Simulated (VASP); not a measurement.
# Sb2Se3 in VASP: single point with PBE

Aim: the single point of Sb2Se3 with PBE.

Program: VASP 6.6.1. These are calculated values, not measurements. Logs are shortened: lines on timing, memory, paths and dates and some standing lists are left out, and cuts for length are marked.

## 1. The cell of the first run

The cell holds a slab with vacuum, 5 atoms: a = 4.063 Å, b = 4.063 Å, c = 37.000 Å, α = 90.00°, β = 90.00°, γ = 120.00°.

## 2. Single point, PBE

The input, INCAR:

```
PREC = Accurate ; ENCUT = 520
EDIFF = 1E-7 ; ISMEAR = 0
SIGMA = 0.01 ; LREAL = F
LASPH = T ; NELM = 80
ALGO = Normal ; ISIF = 2
LWAVE = F ; LCHARG = F
LDIPOL = T ; IDIPOL = 3
DIPOL = 0.5 0.5 0.500 ; GGA = PE
NBANDS = 22 ; LUSENCCL = F
```

The input, KPOINTS:

```
Automatic mesh
0
Gamma
  6 6 1
```

The input, POSCAR:

```
Sb2Se3
1.0
    4.0634055082      0.0000000000      0.0000000000
   -2.0317027541      3.5190123960      0.0000000000
    0.0000000000      0.0000000000     37.0000000000
Se Sb
3 2
Direct
    0.0000000000      0.0000000000      0.5000000000
    0.6666666667      0.3333333333      0.5932210228
    0.3333333333      0.6666666667      0.4067789772
    0.3333333333      0.6666666667      0.5511895415
    0.6666666667      0.3333333333      0.4488104585
```

Potentials or basis: VASP PAW PBE potentials, release 64 (Se, Sb).

Started as:

```
> cat potpaw_PBE.64/Se/POTCAR potpaw_PBE.64/Sb/POTCAR > POTCAR
> mpirun -np 1 vasp_std > vasp.out
```

OUTCAR:

```text
PREC = Accurate
   ENCUT = 520
   EDIFF = 1E-7
   ISMEAR = 0
   LREAL = F
   LASPH = T
   NELM = 80
   ISIF = 2
   GGA = PE

 ion  position               nearest neighbor table
   1  0.000  0.000  0.500-   4 3.02   5 3.02   5 3.02   4 3.02   5 3.02   4 3.02
   2  0.667  0.333  0.593-   4 2.81   4 2.81   4 2.81
   3  0.333  0.667  0.407-   5 2.81   5 2.81   5 2.81
   4  0.333  0.667  0.551-   2 2.81   2 2.81   2 2.81   1 3.02   1 3.02   1 3.02
   5  0.667  0.333  0.449-   3 2.81   3 2.81   3 2.81   1 3.02   1 3.02   1 3.02

  LATTYP: Found a hexagonal cell.
 ALAT       =     4.0634055082
 C/A-ratio  =     9.1056627071

  Lattice vectors:

 A1 = (   4.0634055082,   0.0000000000,   0.0000000000)
 A2 = (  -2.0317027541,   3.5190123960,   0.0000000000)
 A3 = (   0.0000000000,   0.0000000000,  37.0000000000)

Analysis of symmetry for initial positions (statically):
=====================================================================
 Subroutine PRICEL returns:
 Original cell was already a primitive cell.

 Routine SETGRP: Setting up the symmetry group for a
 hexagonal supercell.

 Subroutine GETGRP returns: Found 12 space group operations
 (whereof 12 operations were pure point group operations)
 out of a pool of 24 trial point group operations.

The static configuration has the point symmetry D_3d.

Analysis of symmetry for dynamics (positions and initial velocities):
=====================================================================
 Subroutine PRICEL returns:
 Original cell was already a primitive cell.

 Routine SETGRP: Setting up the symmetry group for a
 hexagonal supercell.

 Subroutine GETGRP returns: Found 12 space group operations
 (whereof 12 operations were pure point group operations)
 out of a pool of 24 trial point group operations.

The dynamic configuration has the point symmetry D_3d.

 Subroutine INISYM returns: Found 12 space group operations
 (whereof 12 operations are pure point group operations),
 and found     1 'primitive' translations

----------------------------------------------------------------------------------------

                                     Primitive cell

  volume of cell :     529.0695

  direct lattice vectors                    reciprocal lattice vectors
     4.063405508  0.000000000  0.000000000     0.246098992  0.142085319 -0.000000000
    -2.031702754  3.519012396  0.000000000     0.000000000  0.284170639  0.000000000
     0.000000000  0.000000000 37.000000000     0.000000000 -0.000000000  0.027027027

  length of vectors
     4.063405508  4.063405508 37.000000000     0.284170639  0.284170639  0.027027027

  position of ions in fractional coordinates (direct lattice)
     0.000000000  0.000000000  0.500000000
     0.666666667  0.333333333  0.593221023
     0.333333333  0.666666667  0.406778977
     0.333333333  0.666666667  0.551189542
     0.666666667  0.333333333  0.448810458

  ion indices of the primitive-cell ions
   primitive index   ion index
                 1           1
                 2           2
                 3           3
                 4           4
                 5           5

----------------------------------------------------------------------------------------

 KPOINTS: Automatic mesh

Automatic generation of k-mesh.
 Grid dimensions read from file:
 generate k-points for:    6    6    1

 Generating k-lattice:

  Cartesian coordinates                     Fractional coordinates (reciprocal lattice)
     0.041016499  0.023680887 -0.000000000     0.166666667  0.000000000  0.000000000
     0.000000000  0.047361773  0.000000000     0.000000000  0.166666667  0.000000000
     0.000000000 -0.000000000  0.027027027     0.000000000  0.000000000  1.000000000

  Length of vectors
     0.047361773  0.047361773  0.027027027

  Shift w.r.t. Gamma in fractional coordinates (k-lattice)
     0.000000000  0.000000000  0.000000000

 Subroutine IBZKPT returns following result:
 ===========================================

 Found      7 irreducible k-points:

 Following reciprocal coordinates:
            Coordinates               Weight
  0.000000  0.000000  0.000000      1.000000
  0.166667  0.000000  0.000000      6.000000
  0.333333  0.000000  0.000000      6.000000
  0.500000  0.000000  0.000000      3.000000
  0.166667  0.166667  0.000000      6.000000
  0.333333  0.166667  0.000000     12.000000
  0.333333  0.333333  0.000000      2.000000
   k-points           NKPTS =      7   k-points in BZ     NKDIM =      7   number of bands    NBANDS=     22
   number of dos      NEDOS =    301   number of ions     NIONS =      5
   total plane-waves  NPLWV = 252000
   dimension x,y,z NGX =    30 NGY =   30 NGZ =  280
   dimension x,y,z NGXF=    60 NGYF=   60 NGZF=  560
   ions per type =               3   2
   NGX,Y,Z   is equivalent  to a cutoff of  12.27, 12.27, 12.58 a.u.
   NGXF,Y,Z  is equivalent  to a cutoff of  24.55, 24.55, 25.16 a.u.
 SYSTEM =  unknown system
   PREC   = accura    normal or accurate (medium, high low for compatibility)
   ISTART =      0    job   : 0-new  1-cont  2-samecut
   ICHARG =      2    charge: 1-file 2-atom 10-const
   ISPIN  =      1    spin polarized calculation?
   LNONCOLLINEAR =      F non collinear calculations
   LSORBIT =      F    spin-orbit coupling
   LASPH  =      T    aspherical Exc in radial PAW
   ENCUT  =  520.0 eV  38.22 Ry    6.18 a.u.   7.56  7.56 68.80*2*pi/ulx,y,z
   NELM   =     80;   NELMIN=  2; NELMDL= -5     # of ELM steps
   EDIFF  = 0.1E-06   stopping-criterion for ELM
   LREAL  =      F    real-space projection
   EDIFFG = 0.1E-05   stopping-criterion for IOM
   NSW    =      0    number of steps for IOM
   IBRION =     -1    ionic relax: 0-MD 1-quasi-New 2-CG
   NFREE  =      0    steps in history (QN), initial steepest desc. (CG)
   ISIF   =      2    stress and relaxation
   ISYM   =      2    0-nonsym 1-usesym 2-fastsym
   POTIM  = 0.5000    time-step for ionic-motion
   TEBEG  =    0.0;   TEEND  =   0.0 temperature during run
   PSTRESS=    0.0 pullay stress
   NELECT =      28.0000    total number of electrons
   NUPDOWN=      -1.0000    fix difference up-down
   EMIN   =  10.00;   EMAX   =-10.00  energy-range for DOS
   EFERMI =   0.00;   METHOD = LEGACY
   ISMEAR =     0;   SIGMA  =   0.01  broadening in eV -4-tet -1-fermi 0-gaus
   EFERMI_NEDOS =   21; number of points for ismear=-14 and -15
   IALGO  =     38    algorithm
   IMIX   =      4    mixing-type and parameters
     AMIX     =   0.40;   BMIX     =  1.00
     AMIX_MAG =   1.60;   BMIX_MAG =  1.00
  volume/ion in A,a.u.               =     105.81       714.07
  Fermi-wavevector in a.u.,A,eV,Ry     =   0.614643  1.161508  5.140099  0.377787
  Thomas-Fermi vector in A             =   1.671728
   LORBIT       =      0    0 simple, 1 ext, 2 COOP (PROOUT), +10 PAW based schemes
   GGA     = PE    functional components
   LHFCALC =     F    Hartree Fock is set to
   AEXX    =    0.0000 exact exchange contribution
   IVDW    =     0    specifies the selected vdW correction
   LEPSILON=     F    determine dielectric tensor
   LRPA    =     F    only Hartree local field effects (RPA)
 non-spin polarized calculation
 Gauss-broadening in eV      SIGMA  =   0.01
  energy-cutoff  :      520.00
  volume of cell :      529.07
 maximum number of plane-waves:     14341
   NGX = 15   NGY = 15   NGZ =137

 dipolmoment           0.000000      0.000000      0.000000 electrons x Angstroem

 number of electron      27.9999998 magnetization

 dipolmoment           0.000000      0.000000     -0.000000 electrons x Angstroem

 Free energy of the ion-electron system (eV)
  ---------------------------------------------------
  ext. energy  EPLUGINS =         0.00000000
  ---------------------------------------------------
  free energy    TOTEN  =       -20.09860702 eV

  energy without entropy =      -20.09860702  energy(sigma->0) =      -20.09860702

 E-fermi :  -2.9510     XC(G=0):  -2.7262

 val. band max:       -3.0191846618   @ k =   0.1667   0.0000   0.0000
 cond. band min:      -2.3565549609   @ k =   0.0000   0.0000   0.0000
 fundamental gap:      0.6626297009
 Fermi energy:        -2.9510438022

 k-point     1 :       0.0000    0.0000    0.0000
  band No.  band energies     occupation
      1     -16.7277      2.00000
      2     -16.2448      2.00000
      3     -15.4321      2.00000
      4     -11.3788      2.00000
      5      -9.9606      2.00000
      6      -4.9949      2.00000
[... 14 lines left out ...]
     21       2.1417      0.00000
     22       2.1611      0.00000

 k-point     2 :       0.1667    0.0000    0.0000
  band No.  band energies     occupation
      1     -16.4980      2.00000
      2     -16.0448      2.00000
      3     -15.3196      2.00000
      4     -11.3828      2.00000
      5     -10.3346      2.00000
      6      -6.1579      2.00000
[... 14 lines left out ...]
     21       2.2866      0.00000
     22       2.4923      0.00000

 k-point     3 :       0.3333    0.0000    0.0000
  band No.  band energies     occupation
      1     -15.8909      2.00000
      2     -15.5575      2.00000
      3     -15.1146      2.00000
      4     -11.6623      2.00000
      5     -11.1724      2.00000
      6      -7.5861      2.00000
[... 14 lines left out ...]
     21       1.5567      0.00000
     22       3.1532      0.00000

 k-point     4 :       0.5000    0.0000    0.0000
  band No.  band energies     occupation
      1     -15.3191      2.00000
      2     -15.2533      2.00000
      3     -15.1642      2.00000
      4     -12.0992      2.00000
      5     -11.5543      2.00000
      6      -8.0744      2.00000
[... 14 lines left out ...]
     21       1.8402      0.00000
     22       3.3264      0.00000

 k-point     5 :       0.1667    0.1667    0.0000
  band No.  band energies     occupation
      1     -16.0764      2.00000
      2     -15.6956      2.00000
      3     -15.1528      2.00000
      4     -11.4933      2.00000
      5     -10.9880      2.00000
      6      -6.8636      2.00000
[... 14 lines left out ...]
     21       2.5310      0.00000
     22       2.5326      0.00000

 k-point     6 :       0.3333    0.1667    0.0000
  band No.  band energies     occupation
      1     -15.4395      2.00000
      2     -15.2534      2.00000
      3     -15.0519      2.00000
      4     -11.9282      2.00000
      5     -11.6443      2.00000
      6      -7.7868      2.00000
[... 14 lines left out ...]
     21       1.9650      0.00000
     22       3.5490      0.00000

 k-point     7 :       0.3333    0.3333    0.0000
  band No.  band energies     occupation
      1     -15.0904      2.00000
      2     -15.0861      2.00000
      3     -15.0861      2.00000
      4     -11.9907      2.00000
      5     -11.9907      2.00000
      6      -7.7337      2.00000
[... 14 lines left out ...]
     21       3.9605      0.00000
     22       3.9605      0.00000

------------------------ aborting loop because EDIFF is reached ----------------------------------------

 vacuum level on the upper side and lower side of the slab       (xc-potential included)        -0.010        -0.010

  FORCE on cell =-STRESS in cart. coord.  units (eV):
  Direction    XX          YY          ZZ          XY          YZ          ZX
  --------------------------------------------------------------------------------------
  -------------------------------------------------------------------------------------
  Total       -0.0561058     -0.0561058     -0.0319191     -0.0000000      0.0000000      0.0000000
  in kB       -0.1699047     -0.1699047     -0.0966604     -0.0000000      0.0000000      0.0000000
  external PRESSURE =      -0.1454899 kB  Pullay stress =       0.0000000 kB

 VOLUME and BASIS-vectors are now :
 -----------------------------------------------------------------------------
  energy-cutoff  :      520.00
  volume of cell :      529.07
      direct lattice vectors                 reciprocal lattice vectors
     4.063405508  0.000000000  0.000000000     0.246098992  0.142085319 -0.000000000
    -2.031702754  3.519012396  0.000000000     0.000000000  0.284170639  0.000000000
     0.000000000  0.000000000 37.000000000     0.000000000 -0.000000000  0.027027027

 POSITION                                       TOTAL-FORCE (eV/Angst)
 -----------------------------------------------------------------------------------
      0.00000      0.00000     18.50000        -0.000000      0.000000      0.000000
      2.03170      1.17300     21.94918        -0.000000      0.000000      0.010442
     -0.00000      2.34601     15.05082        -0.000000      0.000000     -0.010442
     -0.00000      2.34601     20.39401        -0.000000      0.000000     -0.026552
      2.03170      1.17300     16.60599         0.000000     -0.000000      0.026552
 -----------------------------------------------------------------------------------
    total drift:                               -0.000000     -0.000000      0.000000

  FREE ENERGIE OF THE ION-ELECTRON SYSTEM (eV)
  ---------------------------------------------------
  free  energy   TOTEN  =       -20.0986070194 eV

  energy  without entropy=      -20.0986070194  energy(sigma->0) =      -20.09860702

 vacuum level on the upper side and lower side of the slab         2.598         2.598
```

It took 41 s on 1 × NVIDIA H100 80GB with 1 thread of AMD EPYC 7R13 (Zen 3), shared host; peak memory 1.4 GiB.

What came out:

```
Free energy            : -20.0986 eV
Largest force          : 0.027 eV/Å
Band gap on the k mesh : 0.66 eV (least direct gap 0.90 eV)
```

Forces on the atoms (eV/Å):
```
Se   0.000  0.000  0.000
Se   0.000  0.000  0.010
Se   0.000  0.000 -0.010
Sb   0.000  0.000 -0.027
Sb   0.000  0.000  0.027
```

Caveat: semilocal functionals underestimate gaps, and a narrow one can read as zero; spin-orbit coupling is left out, which moves the levels of the heavy elements.
